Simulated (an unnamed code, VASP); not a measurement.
**Cross-check of InAs between VASP and the unnamed code**

Wanted: the spread between two codes on one cell, functional and k mesh. The cell is generated by rule, not measured, and may not be a known phase. The cell is taken from a series of runs on this material, whose earlier steps may have relaxed or scaled it; both programs get it as it stands.

Calculated with the unnamed code; plane waves, with VASP 6.6.1 beside it; single point at r2SCAN, spin-orbit coupling.

**1. The starting structure**

The structure is trigonal, space group R3m (No. 160). The conventional cell has a = 4.372 Å, b = 4.372 Å, c = 10.453 Å, α = 90.00°, β = 90.00°, γ = 120.00°. Nearest to In lie 4 As at 2.64 to 2.66 Å. Nearest to As lie 4 In at 2.64 to 2.66 Å. Farther neighbours are not listed.

**2. The unnamed code: single point, r2SCAN, spin-orbit coupling**

The unnamed code runs on its fully relativistic PAW (standard-fr) files.

A single point gives forces, pressure and levels at one fixed geometry, so differences don't come from the geometry; what else differs is listed under the comparison.

The input, input.yaml:

```yaml
crystal:
  lattice:
    - [-0.049243279, 3.042045332, 3.042045332]
    - [3.042045332, -0.049243279, 3.042045332]
    - [3.042045332, 3.042045332, -0.049243279]
  atoms:
    - { symbol: In, position: [0.9986639604, 0.9986639604, 0.9986639604] }
    - { symbol: As, position: [0.2513360396, 0.2513360396, 0.2513360396] }
hamiltonian:
  xc: r2scan
  pseudopotentials: { kind: paw_fr }
magnetization:
  noncollinear: true
  spin_orbit: true
kpoints:
  mp_grid: { grid: [7, 7, 7] }
scf:
  occupations: { method: gaussian, width: 0.02 }
  n_extra_bands: 8
output:
  forces: true
  stress: true
  eigenvalues: true
```

The run is started by

```sh
$ dft run input.yaml --threads 2 --pin off --max-ram 4608MiB --backend cpu --events-out ev --progress --plain --runs-dir out
```

Numbers of over 12 decimals in the logs are rounded to 6 here.

Log:

```text
scf.n_extra_bands = 8 over 28 filled bands (N_el = 28.0): the run solves 36 bands
Engine: dft, aarch64-unknown-linux-gnu
Pseudopotentials: kind: paw_fr
Pseudopotential: In, paw_fr, valence charge 13, recommended cutoff 500 eV (meta_gga), In.paw#standard-fr
Pseudopotential: As, paw_fr, valence charge 15, recommended cutoff 500 eV (meta_gga), As.paw#standard-fr
Functional definition: r2SCAN
  parameter k0 = 0.174
  parameter k1 = 0.065
  parameter a1 = 4.9479
  exchange = r2scan_x(k0 = k0, k1 = k1, a1 = a1)
  correlation = r2scan_c
non-collinear run that drives no moment, with spin-orbit: no starting moment large enough to seed its density (crystal.atoms[].spin), no starting occupations that ask for one, no magnetisation constraint and no magnetic field, so the semilocal B_xc is pinned to zero
Crystal: 2 atoms, lattice volume = 57.669 Å³
Basis set: ecut = 500 eV, 1453 PW (Γ), exchange–correlation on 128×128×128 points (64 copies of the dense FFT grid, shifted against one another)
Bands: 36, of which v1, the nominal top of the filled ones, is band 28 counted from 1 (27 counted from 0)
Symmetry: 6 space group operations + 6 with time reversal
Magnetic group: BNS 160.66 (UNI 1296), of the structure as read, at distance tolerance 3.9e-5 Å
k-points: 44 of 343 (time reversal used)
Projection manifold: j_resolved (fully-relativistic pseudo-atomic orbitals)
Non-local potential: In, projectors of the file, l = 0: 2, l = 1: 4, l = 2: 4, l = 3: 4
Non-local potential: As, projectors of the file, l = 0: 2, l = 1: 4, l = 2: 6, l = 3: 2
PAW form: soft (Blöchl's): semilocal exchange-correlation on the pseudo side does not see the compensation charge
PAW frozen core: In, regenerated for the run's functional (the file was generated under x = pbe(κ = 0.804, μ = 0.219515), c = pbe(β = 0.066725))
PAW frozen core: As, regenerated for the run's functional (the file was generated under x = pbe(κ = 0.804, μ = 0.219515), c = pbe(β = 0.066725))
PAW one-centre angular grid: In, 590 points (default); XC on 281 of its mesh's 2783 points in the sphere
PAW one-centre angular grid: As, 590 points (default); XC on 257 of its mesh's 2695 points in the sphere
Initial density: superposition of atomic densities (chi_scale 0.1, normalization cell, long waves kept (reshape's long-wave potential 0.00 eV rms))
Initial wavefunctions: pseudopotential atomic-orbital guess
Functional: x = r2scan, c = r2scan; τ floored in thin density (d = 2e-4 eV/Å³)
iter 1 solved again at ethr=1.61e-3 eV; its pass at ethr=3.10e-3 eV (dr2=4.50e-1 eV) is discarded
SCF iter   1: F=—  HF=-10464.518388 eV  |F-HF|=—  |Δ(HF+E_count)|=         —  Δρ=3.13e-2  dr2=4.52e-1  dr2_τ=2.10e-3  dr2_m=0.00e0 (ungated)  ethr=1.61e-3  |M|=0.00e0 ∫|m|=0.00e0 μB  |m|>n=0.0e0 m-floor=0.0e0 τ_xc=0.0e0  β_m=0.30  ⟨swp⟩=1.2  Hψ=9983  notcnv=0
preconditioner: auto → none  [insulator: Δε(μ)=0.106 eV  Ē_g=15.395 eV  σ=0.020 eV  W_gap=1.00  n_scr=14 (ndim 8)  ℏωp=20.7 eV  f_vac=0.015  D(μ)=0.00/eV (n_scr^D=0)  ε∞_Penn≈2.8]
SCF iter   2: F=—  HF=-10464.529849 eV  |F-HF|=—  |Δ(HF+E_count)|=   1.15e-2  Δρ=2.11e-2  dr2=1.84e-1  dr2_τ=4.82e-4  dr2_m=0.00e0 (ungated)  ethr=1.61e-3  |M|=0.00e0 ∫|m|=0.00e0 μB  |m|>n=0.0e0 m-floor=0.0e0 τ_xc=0.0e0  β_m=0.56  ⟨swp⟩=2.0  Hψ=1934  notcnv=0
SCF iter   3: F=—  HF=-10464.545951 eV  |F-HF|=—  |Δ(HF+E_count)|=   1.61e-2  Δρ=2.67e-3  dr2=4.32e-3  dr2_τ=4.54e-5  dr2_m=0.00e0 (ungated)  ethr=6.55e-4  |M|=0.00e0 ∫|m|=0.00e0 μB  |m|>n=0.0e0 m-floor=0.0e0 τ_xc=0.0e0  β_m=0.55  ⟨swp⟩=3.5  Hψ=2858  notcnv=0
SCF iter   4: F=—  HF=-10464.545429 eV  |F-HF|=—  |Δ(HF+E_count)|=   5.22e-4  Δρ=7.33e-4  dr2=2.30e-4  dr2_τ=1.76e-6  dr2_m=0.00e0 (ungated)  ethr=1.54e-5  |M|=0.00e0 ∫|m|=0.00e0 μB  |m|>n=0.0e0 m-floor=0.0e0 τ_xc=0.0e0  β_m=0.55  ⟨swp⟩=2.4  Hψ=3194  notcnv=0
SCF iter   5: F=—  HF=-10464.545450 eV  |F-HF|=—  |Δ(HF+E_count)|=   2.02e-5  Δρ=2.27e-4  dr2=1.10e-5  dr2_τ=9.52e-8  dr2_m=0.00e0 (ungated)  ethr=8.22e-7  |M|=0.00e0 ∫|m|=0.00e0 μB  |m|>n=0.0e0 m-floor=0.0e0 τ_xc=0.0e0  β_m=0.66  ⟨swp⟩=3.0  Hψ=2820  notcnv=0
SCF iter   6: F=—  HF=-10464.545476 eV  |F-HF|=—  |Δ(HF+E_count)|=   2.67e-5  Δρ=4.97e-5  dr2=5.59e-7  dr2_τ=6.31e-9  dr2_m=0.00e0 (ungated)  ethr=3.93e-8  |M|=0.00e0 ∫|m|=0.00e0 μB  |m|>n=0.0e0 m-floor=0.0e0 τ_xc=0.0e0  β_m=0.68  ⟨swp⟩=3.0  Hψ=2850  notcnv=0
SCF iter   7: F=-10464.545477 eV  HF=-10464.545477 eV  |F-HF|=1.11e-8  |Δ(HF+E_count)|=   3.47e-7  Δρ=4.91e-6  dr2=2.49e-8  dr2_τ=1.68e-10  dr2_m=0.00e0 (ungated)  ethr=3.57e-10  |M|=0.00e0 ∫|m|=0.00e0 μB  |m|>n=0.0e0 m-floor=0.0e0 τ_xc=0.0e0  ⟨swp⟩=6.9  Hψ=6741  notcnv=0
SCF 1 converged in 7 iterations: F = -10464.545477 eV  dr2 = 2.49e-8
  greatest PAW one-centre occupation: 0.999 electrons in one spin orbital (limit 2), on the As atom at site 1 (counted from 0), in its partial waves of l = 2
SCF converged after 7 iterations
Magnetization: |M| = 0.0000 μB,  M = (+0.0000, +0.0000, +0.0000) μB
Absolute magnetization: 0.0000 μB (∫|m|)
  site 0: m = (+0.0000, +0.0000, +0.0000) μB, |m| = 0.0000 μB  (R = 1.09 Å)
  site 1: m = (+0.0000, +0.0000, +0.0000) μB, |m| = 0.0000 μB  (R = 1.09 Å)
Free energy (F): -10464.545477 eV
Harris-Foulkes:  -10464.545477 eV  (|F-HF|=1.11e-8)
Internal energy: -10464.545477 eV  (E = F + TS)
E sigma→0 (E₀):  -10464.545477 eV
Fermi energy:    7.180510 eV
--- Per-component energies (eV) ---
  E_band       = -343.679727
  E_kinetic    = 345.720435
  E_local      = -3334.525727  (includes V_loc(G=0)·N_el)
  E_nonlocal   = -301.729400
  E_hartree    = 1609.949882
  E_xc         = -274.618494
  E_vxc        = -190.271882  (∫ρ·V_xc dr)
  E_paw        = -6020.886970  (= ΣΔE_a)
  E_vpaw       = -94.532923  (= ΣTr[D̂ρ^β])
  E_aug_tail   = 0.000001  (compensation charges beyond the density's cutoff)
  E_vtau       = 11.765754  (kinetic-family band-sum trace: ∫τ·v_τ [+ j·A + Jᵃ·Aᵃ] dr)
  E_ewald      = -2487.988278
  E_core_change = -0.466927  (= ΣΔE_core)
  E_smearing   = -0.000000  (= −TS)
  E_closure    = -0.000000  (closes the sum)
  Σ components = -10464.545477   (vs F -10464.545477, Δ=0.00e0)
--- Forces (eV/Å), atoms counted from 1 ---
  atom   1  In    -0.00176252    -0.00176252    -0.00176252
  atom   2  As     0.00176891     0.00176891     0.00176891
  max |Σ_I F_I| component: 6.39e-6 eV/Å
--- Stress (GPa, compression-positive) ---
       -0.658480       0.574105       0.574105
        0.574105      -0.658480       0.574105
        0.574105       0.574105      -0.658480
  P = ⅓ Tr σ = -0.6585 GPa (-6.585 kbar)
--- Band table (eV; the first three rows and the last of 44) ---
  k-point 0: bands = [... 24 lower, 7.0550, 7.0550, 7.1172, 7.1172, 7.2438, 7.2438, 10.9875, 10.9875, ... 4 higher]
  k-point 1: bands = [... 24 lower, 6.7147, 6.7198, 6.9734, 6.9797, 8.4406, 8.4486, 11.3386, 11.3864, ... 4 higher]
  k-point 2: bands = [... 24 lower, 6.3072, 6.3083, 6.5623, 6.5717, 8.5532, 8.5539, 11.9529, 11.9712, ... 4 higher]
  k-point 43: bands = [... 24 lower, 4.9098, 4.9210, 5.8156, 5.8220, 9.1443, 9.1471, 11.6071, 11.6318, ... 4 higher]
```

It took 43 s on 2 threads of Arm Neoverse N1, shared host; peak memory 0.75 GiB.

The column dr2 measures how far the density is from self-consistency, as an energy; F and HF (Harris–Foulkes) agree once it is small.

The run ends at a pressure of -0.66 GPa, with forces up to 0.0031 eV/Å.

**3. VASP: single point, r2SCAN, spin-orbit coupling**

The same cell, functional, mesh and smearing now go to VASP, with its own data sets and cutoff.

Lines of VASP's logs that name or quote its potential files are left out.

The input, INCAR:

```
SYSTEM = InAs
PREC = Accurate
ENCUT = 520
EDIFF = 1E-06
NELM = 100
ISMEAR = 0
SIGMA = 0.02
LREAL = .FALSE.
ALGO = Normal
METAGGA = R2SCAN
LASPH = .TRUE.
LNONCOLLINEAR = .TRUE.
MAGMOM = 0 0 0 0 0 0
NBANDS = 30
GGA_COMPAT = .FALSE.
LSORBIT = .TRUE.
LORBIT = 11
LWAVE = .FALSE.
LCHARG = .FALSE.
KPAR = 2
ISIF = 2
```

The input, POSCAR:

```
InAs
1.0
   -0.0492432790      3.0420453320      3.0420453320
    3.0420453320     -0.0492432790      3.0420453320
    3.0420453320      3.0420453320     -0.0492432790
In As
1 1
Direct
    0.9986639604      0.9986639604      0.9986639604
    0.2513360396      0.2513360396      0.2513360396
```

The input, KPOINTS:

```
Automatic mesh
0
Gamma
7 7 7
0 0 0
```

Potentials, in the order of the species: In_d_GW and As_GW (PBE family, release 64).

The run is started by

```sh
$ mpirun -np 2 vasp_ncl
```

Log:

```text
[banner, memory and clock lines left out]
running    2 mpi-ranks, on    1 nodes
 distrk:  each k-point on    1 cores,    2 groups
 distr:  one band on    1 cores,    1 groups

 POSCAR found type information on POSCAR InAs
 POSCAR found :  2 types and       2 ions
|                                                                             |
|               ----> ADVICE to this user running VASP <----                  |
|                                                                             |
|     You enforced a specific xc type in the INCAR file but a different       |
|     [... a line on the potential file left out ...]
|     I HOPE YOU KNOW WHAT YOU ARE DOING!                                     |
|                                                                             |

 LDA part: xc-table for (None), standard interpolation
 POSCAR, INCAR and KPOINTS ok, starting setup
 FFT: planning ... GRIDC
 FFT: planning ... GRID_SOFT
 FFT: planning ... GRID
 WAVECAR not read
 entering main loop
       N       E                     dE             d eps       ncg     rms          rms(c)
DAV:   1     0.144320319717E+03    0.14432E+03   -0.68106E+03  7564   0.448E+03
DAV:   2    -0.106526291545E+02   -0.15497E+03   -0.14279E+03 10064   0.111E+03
DAV:   3    -0.394228842472E+02   -0.28770E+02   -0.28289E+02  9944   0.346E+02
DAV:   4    -0.421334224743E+02   -0.27105E+01   -0.27045E+01  9848   0.598E+01
DAV:   5    -0.422669583577E+02   -0.13354E+00   -0.13347E+00  9352   0.163E+01    0.613E+00
DAV:   6    -0.381379181217E+02    0.41290E+01   -0.23402E+00  7624   0.154E+02    0.258E+00
DAV:   7    -0.381254075901E+02    0.12511E-01   -0.56945E-01  9746   0.241E+01    0.262E+00
DAV:   8    -0.381354233211E+02   -0.10016E-01   -0.32781E-02  9848   0.750E+00    0.160E+00
DAV:   9    -0.381397480773E+02   -0.43248E-02   -0.44844E-03  9084   0.135E+00    0.433E-01
DAV:  10    -0.381395593952E+02    0.18868E-03   -0.57620E-04  9176   0.123E+00    0.241E-01
DAV:  11    -0.381395572497E+02    0.21455E-05   -0.28486E-04  8962   0.629E-01    0.897E-02
DAV:  12    -0.381395949725E+02   -0.37723E-04   -0.11358E-04  8460   0.770E-01    0.222E-02
DAV:  13    -0.381395751405E+02    0.19832E-04   -0.41562E-05  8148   0.469E-01    0.761E-03
DAV:  14    -0.381395740224E+02    0.11181E-05   -0.69603E-06  8340   0.108E-01    0.377E-03
DAV:  15    -0.381395741291E+02   -0.10667E-06   -0.37357E-07  5302   0.227E-02
   1 F= -.38139574E+02 E0= -.38139574E+02  d E =-.374166E-08  mag=     0.0000     0.0000     0.0000
```

Parts of OUTCAR (step 3):

```text
ion  position               nearest neighbor table
   1  0.999  0.999  0.999-   2 2.64   2 2.66   2 2.66   2 2.66
   2  0.251  0.251  0.251-   1 2.64   1 2.66   1 2.66   1 2.66

  LATTYP: Found a trigonal (rhomboedric) cell.
 ALAT       =     4.3023835841
 COS(alpha) =     0.4837490640

 Subroutine GETGRP returns: Found  6 space group operations
 (whereof  6 operations were pure point group operations)

The static configuration has the point symmetry C_3v.

 Found     84 irreducible k-points:

   k-points           NKPTS =     84   k-points in BZ     NKDIM =     84   number of bands    NBANDS=     30

   dimension x,y,z NGX =    32 NGY =   32 NGZ =   32
   dimension x,y,z NGXF=    64 NGYF=   64 NGZF=   64

   ENCUT  =  520.0 eV  38.22 Ry    6.18 a.u.   8.00  8.00  8.00*2*pi/ulx,y,z

   NELECT =      18.0000    total number of electrons

 k-points in reciprocal lattice and weights: Automatic mesh
   0.00000000  0.00000000  0.00000000       0.003
   0.14285714  0.00000000  0.00000000       0.009
  -0.14285714 -0.00000000 -0.00000000       0.009
   0.28571429  0.00000000  0.00000000       0.009
  -0.28571429  0.00000000 -0.00000000       0.009
   0.42857143  0.00000000  0.00000000       0.009
  -0.42857143  0.00000000 -0.00000000       0.009
   0.14285714  0.14285714  0.00000000       0.009
  -0.14285714 -0.14285714 -0.00000000       0.009
[...]
-0.42857143  0.42857143  0.42857143       0.009
   0.42857143 -0.42857143 -0.42857143       0.009

 average (electrostatic) potential at core
       1 -80.9412       2 -55.5107

 E-fermi :   2.9994

 k-point     1 :       0.0000    0.0000    0.0000
  band No.  band energies     occupation
    ...
     14       2.6430      1.00000
     15       2.8559      1.00000
     16       2.8559      1.00000
     17       2.9369      1.00000
     18       2.9369      1.00000
     19       3.0620      0.00000
     20       3.0620      0.00000
     21       6.8037      0.00000
     22       6.8037      0.00000
     23       7.1941      0.00000
    ...

 k-point     2 :       0.1429    0.0000    0.0000
  band No.  band energies     occupation
    ...
     14       0.7590      1.00000
     15       2.5366      1.00000
     16       2.5418      1.00000
     17       2.7928      1.00000
     18       2.7991      1.00000
     19       4.2478      0.00000
     20       4.2558      0.00000
     21       7.1532      0.00000
     22       7.2006      0.00000
     23       7.4215      0.00000
    ...

 k-point     3 :      -0.1429   -0.0000   -0.0000
  band No.  band energies     occupation
    ...
     14       0.7590      1.00000
     15       2.5366      1.00000
     16       2.5418      1.00000
     17       2.7928      1.00000
     18       2.7991      1.00000
     19       4.2478      0.00000
     20       4.2558      0.00000
     21       7.1532      0.00000
     22       7.2006      0.00000
     23       7.4215      0.00000
    ...

  Total       -0.2371305     -0.2371305     -0.2371305      0.2067201      0.2067201      0.2067201
  in kB       -6.5879843     -6.5879843     -6.5879843      5.7431197      5.7431197      5.7431197
  external PRESSURE =      -6.5879843 kB  Pullay stress =       0.0000000 kB

  energy-cutoff  :      520.00
  volume of cell :       57.67
      direct lattice vectors                 reciprocal lattice vectors
    -0.049243279  3.042045332  3.042045332    -0.160425037  0.163064655  0.163064655
     3.042045332 -0.049243279  3.042045332     0.163064655 -0.160425037  0.163064655
     3.042045332  3.042045332 -0.049243279     0.163064655  0.163064655 -0.160425037

 POSITION                                       TOTAL-FORCE (eV/Angst)
 -----------------------------------------------------------------------------------
      6.02678      6.02678      6.02678        -0.001619     -0.001619     -0.001619
      1.51677      1.51677      1.51677         0.001619      0.001619      0.001619
 -----------------------------------------------------------------------------------
    total drift:                               -0.000411     -0.000411     -0.000411

  FREE ENERGIE OF THE ION-ELECTRON SYSTEM (eV)
  ---------------------------------------------------
  free  energy   TOTEN  =       -38.1395741291 eV

  energy  without entropy=      -38.1395741253  energy(sigma->0) =      -38.13957413

 Spin-Orbit-Coupling matrix elements
 Ion:    1  E_soc:     -0.1100934
 Ion:    2  E_soc:     -0.0284012

 total charge
# of ion       s       p       d       f       tot
--------------------------------------------------
    1        0.937   0.660   9.893   0.016  11.505
    2        1.194   1.561   0.020   0.000   2.775
--------------------------------------------------
tot          2.130   2.221   9.913   0.016  14.280

 magnetization (x)
# of ion       s       p       d       f       tot
--------------------------------------------------
    1        0.000  -0.000   0.000   0.000  -0.000
    2        0.000  -0.000   0.000   0.000   0.000
--------------------------------------------------
tot          0.000  -0.000   0.000   0.000  -0.000

 magnetization (y)
# of ion       s       p       d       f       tot
--------------------------------------------------
    1       -0.000   0.000   0.000   0.000   0.000
    2       -0.000  -0.000  -0.000   0.000  -0.000
--------------------------------------------------
tot         -0.000   0.000  -0.000   0.000  -0.000

 magnetization (z)
# of ion       s       p       d       f       tot
--------------------------------------------------
    1        0.000   0.000   0.000   0.000   0.000
    2        0.000   0.000  -0.000   0.000  -0.000
--------------------------------------------------
tot          0.000   0.000  -0.000   0.000  -0.000

[... 3 further parts left out ...]
```

The run ends at a pressure of -0.66 GPa, with forces up to 0.0028 eV/Å.

**4. Side by side**

Known differences besides the PAW data sets themselves: spin-orbit coupling enters by fully relativistic files in the unnamed code and inside the spheres in VASP; VASP keeps PBE cores, the unnamed code makes them for the functional; the data sets hold 28 valence electrons in the unnamed code (fully relativistic PAW (standard-fr) files) and 18 in VASP; the cutoff is 500 eV in the unnamed code and 520 eV in VASP. Total energies have different zeros and are not compared.

Compared:

| quantity | unnamed code | VASP | difference |
| --- | --- | --- | --- |
| pressure (GPa) | -0.66 | -0.66 | 0.00 |
| gap on the k mesh (eV) | 0.127 | 0.125 | +0.002 |

The unnamed code's pressure holds a Pulay correction of 0.01 GPa; VASP's holds none.

**5. What came out**

| Quantity | Value |
| --- | --- |
| difference in gap on the k mesh (single point, r2SCAN, spin-orbit coupling) | 0.0015 eV |

**Reading.** The difference in gap on the k mesh is 0.0015 eV (single point, r2SCAN, spin-orbit coupling), within the 0.08 eV picked in this series as the mark of a large difference. How closely two codes agree says nothing of how well the functional describes the real material.

[Lines on the potential files, build, host, timing and source positions are cut from VASP's logs without a mark.]

[Logs are printed without paths, hosts, clocks, repeated set-up lines and the standing remarks that a program may print on its own settings, such as how far it seeks lower states.]

[Hosts, paths, dates, database ids (printed as entryN), source tags and the programs' standing remarks are cut or masked in the printed files.]
